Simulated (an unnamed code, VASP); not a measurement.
# Cross-check of AlRu4 (Ru(0001), 4 layers, one monolayer of Al on hcp sites) between VASP and the unnamed code, part 2 of 2

Aim: how closely do two programs agree when they are given the same cell, functional and k mesh? Of the first pair: The structure shown is the start of the unnamed-code relaxation below; VASP solves that cell, so the two are compared at the walk's first step.

VASP 6.6.1 and the unnamed code.

So far: The starting structure; the unnamed code: relaxation, PBE; VASP: single point, PBE, start cell, pair 1.

**3. VASP: single point, PBE, start cell, pair 1 (continued)**

Level of this step: PBE; plane waves and PAW (Ru_pv, Al) (VASP).

Numbers of over 12 decimals in the logs are rounded to 6 here.

Parts of OUTCAR (step 3):

```text
ion  position               nearest neighbor table
   1  0.667  0.667  0.327-   2 2.65   2 2.65   2 2.65
   2  1.000  0.000  0.411-   1 2.65   3 2.65   1 2.65   3 2.65   1 2.65   3 2.65
   3  0.667  0.667  0.495-   2 2.65   4 2.65   2 2.65   4 2.65   2 2.65   4 2.65
   4  1.000  0.000  0.579-   3 2.65   3 2.65   3 2.65   5 2.67   5 2.67   5 2.67
   5  0.667  0.667  0.664-   4 2.67   4 2.67   4 2.67

  LATTYP: Found a hexagonal cell.
 ALAT       =     2.7000000000
 C/A-ratio  =     9.4130370371

 Subroutine GETGRP returns: Found  6 space group operations
 (whereof  6 operations were pure point group operations)

The static configuration has the point symmetry C_3v.

 Found     19 irreducible k-points:

   k-points           NKPTS =     19   k-points in BZ     NKDIM =     19   number of bands    NBANDS=     36

   dimension x,y,z NGX =    18 NGY =   18 NGZ =  168
   dimension x,y,z NGXF=    36 NGYF=   36 NGZF=  336

   ENCUT  =  400.0 eV  29.40 Ry    5.42 a.u.   4.40  4.40 41.45*2*pi/ulx,y,z

   NELECT =      59.0000    total number of electrons

 k-points in reciprocal lattice and weights: Automatic mesh
   0.00000000  0.00000000  0.00000000       0.007
   0.08333333  0.00000000  0.00000000       0.042
   0.16666667  0.00000000  0.00000000       0.042
   0.25000000  0.00000000  0.00000000       0.042
   0.33333333  0.00000000  0.00000000       0.042
   0.41666667 -0.00000000  0.00000000       0.042
   0.50000000  0.00000000  0.00000000       0.021
   0.16666667  0.08333333  0.00000000       0.042
   0.25000000  0.08333333  0.00000000       0.083
[...]
-0.41666667  0.25000000  0.00000000       0.083
  -0.33333333  0.33333333  0.00000000       0.014

 dipolmoment           0.000000      0.000000     -0.027208 electrons x Angstroem

 average (electrostatic) potential at core
       1 -77.1305       2 -77.6312       3 -77.5384       4 -77.2615       5 -77.9724

 E-fermi :   2.5801

 k-point     1 :       0.0000    0.0000    0.0000
  band No.  band energies     occupation
    ...
     29       1.6360      1.99984
     30       1.7020      1.99969
     31       1.7020      1.99969
     32       2.6503      0.66305
     33       2.6503      0.66305
     34       3.3761      0.00070
     35       3.4220      0.00044
     36       3.4220      0.00044

 k-point     2 :       0.0833    0.0000    0.0000
  band No.  band energies     occupation
    ...
     29       1.2448      2.00000
     30       1.6251      1.99986
     31       1.6255      1.99986
     32       2.3268      1.85288
     33       2.5876      0.96259
     34       2.8028      0.19475
     35       3.4156      0.00047
     36       3.7772      0.00001

 k-point     3 :       0.1667    0.0000    0.0000
  band No.  band energies     occupation
    ...
     29       1.1859      2.00000
     30       1.2952      1.99999
     31       1.6965      1.99971
     32       1.9869      1.99471
     33       2.4849      1.44315
     34       3.0988      0.01112
     35       3.3880      0.00062
     36       3.9002      0.00000

  Total        0.6935372      0.6935372     -1.3422699      0.0000000      0.0000000      0.0000000
  in kB        6.9251415      6.9251415    -13.4028990      0.0000000      0.0000000      0.0000000
  external PRESSURE =       0.1491280 kB  Pullay stress =       0.0000000 kB

  energy-cutoff  :      400.00
  volume of cell :      160.45
      direct lattice vectors                 reciprocal lattice vectors
     2.700000000  0.000000000  0.000000000     0.370370370 -0.213833433  0.000000000
     1.350000000  2.338268590  0.000000000     0.000000000  0.427666866  0.000000000
     0.000000000  0.000000000 25.415200000     0.000000000  0.000000000  0.039346533

 POSITION                                       TOTAL-FORCE (eV/Angst)
 -----------------------------------------------------------------------------------
      2.70000      1.55885      8.30000        -0.000000     -0.000000      0.473842
      2.70000      0.00000     10.43840        -0.000000     -0.000000     -0.385827
      2.70000      1.55885     12.57680         0.000000      0.000000     -0.272410
      2.70000      0.00000     14.71520        -0.000000      0.000000      0.260304
      2.70000      1.55885     16.88290        -0.000000     -0.000000     -0.075910
 -----------------------------------------------------------------------------------
    total drift:                                0.000001     -0.000981      0.000119

  FREE ENERGIE OF THE ION-ELECTRON SYSTEM (eV)
  ---------------------------------------------------
  free  energy   TOTEN  =       -39.5475046030 eV

  energy  without entropy=      -39.3832134106  energy(sigma->0) =      -39.46535901

 vacuum level on the upper side and lower side of the slab         6.862         7.642

 total charge
# of ion       s       p       d       tot
------------------------------------------
    1        0.389   6.215   5.942  12.546
    2        0.406   6.317   5.935  12.658
    3        0.404   6.318   5.951  12.673
    4        0.395   6.289   6.026  12.710
    5        0.417   0.379   0.000   0.796
--------------------------------------------------
tot          2.011  25.519  23.854  51.383

[... 3 further parts left out ...]
```

**4. Comparison**

Known differences besides the potentials themselves: the data sets hold 67 valence electrons in the unnamed code (on its default PAW (the set named soft_2) files) and 59 in VASP; the cutoff is 420 eV in the unnamed code and 400 eV in VASP. Total energies have different zeros and are not compared.

Forces (eV/Å; atoms numbered as in POSCAR):

| atom | unnamed code x, y, z | VASP x, y, z |
| --- | --- | --- |
| Ru1 | 0.000, 0.000, 0.481 | 0.000, 0.000, 0.474 |
| Ru2 | 0.000, 0.000, -0.385 | 0.000, 0.000, -0.386 |
| Ru3 | 0.000, 0.000, -0.278 | 0.000, 0.000, -0.272 |
| Ru4 | 0.000, 0.000, 0.266 | 0.000, 0.000, 0.260 |
| Al5 | 0.000, 0.000, -0.082 | 0.000, 0.000, -0.076 |

The forces differ by 3.2 meV/Å r.m.s., which is 1.7 % of the r.m.s. force of 0.186 eV/Å (both taken over all components). Where the cell holds vacuum, a pressure given here is an average over it and none of the material.

**5. The unnamed code: relaxation, PBE**

This run makes the geometry at which the two programs are then compared.

The structure compared here is the end of the unnamed-code relaxation.

This is the run of step 2 again, met here at its other cell.

**6. VASP: single point, PBE, relaxed atoms in a fixed cell, pair 2**

The same cell, functional, mesh and smearing now go to VASP, with its own data sets.

INCAR reads:

```
SYSTEM = AlRu4
PREC = Accurate
ENCUT = 400
EDIFF = 1E-06
NELM = 120
ISMEAR = -1
SIGMA = 0.1
LREAL = .FALSE.
ALGO = Normal
GGA = PE
NBANDS = 36
LASPH = .TRUE.
LORBIT = 11
LWAVE = .FALSE.
LCHARG = .FALSE.
ISIF = 2
LDIPOL = .TRUE.
IDIPOL = 3
DIPOL = 0.5 0.5 0.495
LVHAR = .TRUE.
GGA_COMPAT = .FALSE.
NELMDL = -8
KPAR = 2
```

POSCAR reads:

```
AlRu4
1.0
    2.7000000000      0.0000000000      0.0000000000
    1.3500000000      2.3382685902      0.0000000000
    0.0000000000      0.0000000000     25.4152000000
Ru Al
4 1
Direct
    0.6666666667      0.6666666667      0.3265762221
    0.0000000000      0.0000000000      0.4107148478
    0.6666666667      0.6666666667      0.4942650971
    0.0000000000      0.0000000000      0.5794715122
    0.6666666667      0.6666666667      0.6637866903
```

KPOINTS reads:

```
Automatic mesh
0
Gamma
12 12 1
0 0 0
```

Potentials, in the order of the species: Ru_pv and Al (PBE family, release 64).

Command:

```
mpirun -np 2 vasp_std
```

The program printed:

```text
[... set-up lines as in an earlier step ...]
 entering main loop
       N       E                     dE             d eps       ncg     rms          rms(c)
DAV:   1     0.452998653681E+03    0.45300E+03   -0.33117E+04  1872   0.125E+03
DAV:   2    -0.263128752489E+02   -0.47931E+03   -0.46575E+03  1484   0.392E+02
DAV:   3    -0.421414302627E+02   -0.15829E+02   -0.15007E+02  1776   0.645E+01
DAV:   4    -0.426339602437E+02   -0.49253E+00   -0.48551E+00  1772   0.964E+00
[...]
DAV:  30    -0.395514146837E+02   -0.14382E-04   -0.20049E-06   968   0.526E-03    0.141E-03
DAV:  31    -0.395514208981E+02   -0.62144E-05   -0.59892E-07   880   0.197E-03    0.838E-04
DAV:  32    -0.395514217009E+02   -0.80279E-06   -0.59661E-08   704   0.830E-04
   1 F= -.39551422E+02 E0= -.39471900E+02  d E =-.159044E+00
```

Hardware: 2 MPI ranks of Intel Xeon Platinum 8259CL at 2.50GHz (Skylake/Cascade Lake), shared host.

OUTCAR, selected parts (step 6):

```text
  Total        0.7497916      0.7497916     -1.3340707      0.0000000      0.0000000      0.0000000
  in kB        7.4868554      7.4868554    -13.3210275      0.0000000      0.0000000      0.0000000
  external PRESSURE =       0.5508945 kB  Pullay stress =       0.0000000 kB

 POSITION                                       TOTAL-FORCE (eV/Angst)
 -----------------------------------------------------------------------------------
      2.70000      1.55885      8.30000        -0.000000     -0.000000      0.466194
      0.00000      0.00000     10.43840         0.000000     -0.000000     -0.474081
      2.70000      1.55885     12.56185        -0.000000     -0.000000      0.008464
      0.00000      0.00000     14.72738        -0.000000     -0.000000     -0.008817
      2.70000      1.55885     16.87027         0.000000      0.000000      0.008241
 -----------------------------------------------------------------------------------
    total drift:                               -0.000000     -0.000000      0.000769

  FREE ENERGIE OF THE ION-ELECTRON SYSTEM (eV)
  ---------------------------------------------------
  free  energy   TOTEN  =       -39.5514217009 eV

  energy  without entropy=      -39.3923776951  energy(sigma->0) =      -39.47189970

[... 2 parts as in an earlier step ...]

[... 1 further part left out ...]
[key lines of the parts left out:]
E-fermi :   2.5743
```

**7. Side by side**

What differs besides the data sets and the points named for the pairs above, as far as they apply: the data sets hold 67 valence electrons in the unnamed code (on its default PAW (the set named soft_2) files) and 59 in VASP. Total energies have different zeros and are not compared.

The two programs side by side:

| quantity | unnamed code | VASP | difference |
| --- | --- | --- | --- |
| work function, lower of the two faces (eV) | 4.29 | 4.29 | 0.00 |
| work function, higher of the two faces (eV) | 5.07 | 5.07 | 0.00 |

Forces (eV/Å; atoms numbered as in POSCAR):

| atom | unnamed code x, y, z | VASP x, y, z |
| --- | --- | --- |
| Ru1 | 0.000, 0.000, 0.473 | 0.000, 0.000, 0.466 |
| Ru2 | 0.000, 0.000, -0.472 | 0.000, 0.000, -0.474 |
| Ru3 | 0.000, 0.000, -0.001 | 0.000, 0.000, 0.008 |
| Ru4 | 0.000, 0.000, -0.001 | 0.000, 0.000, -0.009 |
| Al5 | 0.000, 0.000, 0.000 | 0.000, 0.000, 0.008 |

The forces differ by 4.2 meV/Å r.m.s., which is 2.4 % of the r.m.s. force of 0.172 eV/Å (both taken over all components). Where the cell holds vacuum, a pressure given here is an average over it and none of the material.

**8. Summary of results**

```json
{
  "r.m.s. force difference (single point, PBE, start cell, pair 1)": "3.2 meV/Å",
  "r.m.s. force difference (single point, PBE, relaxed atoms in a fixed cell, pair 2)": "4.2 meV/Å"
}
```

In words: The r.m.s. force difference is 4.2 meV/Å (single point, PBE, relaxed atoms in a fixed cell, pair 2), within the 12 meV/Å picked in this series as the mark of a large difference. The data sets hold unlike numbers of valence electrons (67 in the unnamed code and 59 in VASP), so part of the differences may come from the potentials. Such differences can come from data sets, numerical settings and the points named under the comparisons, not from the functional's error against experiment.

[Lines on the potential files, build, host, timing and source positions are cut from VASP's logs without a mark.]

[Logs are printed without paths, hosts, clocks, repeated set-up lines and the standing remarks that a program may print on its own settings, such as how far it seeks lower states.]

[Hosts, paths, dates, database ids (printed as entryN), source tags and the programs' standing remarks are cut or masked in the printed files.]

[VASP runs that did not converge can be left out without a line of their own.]
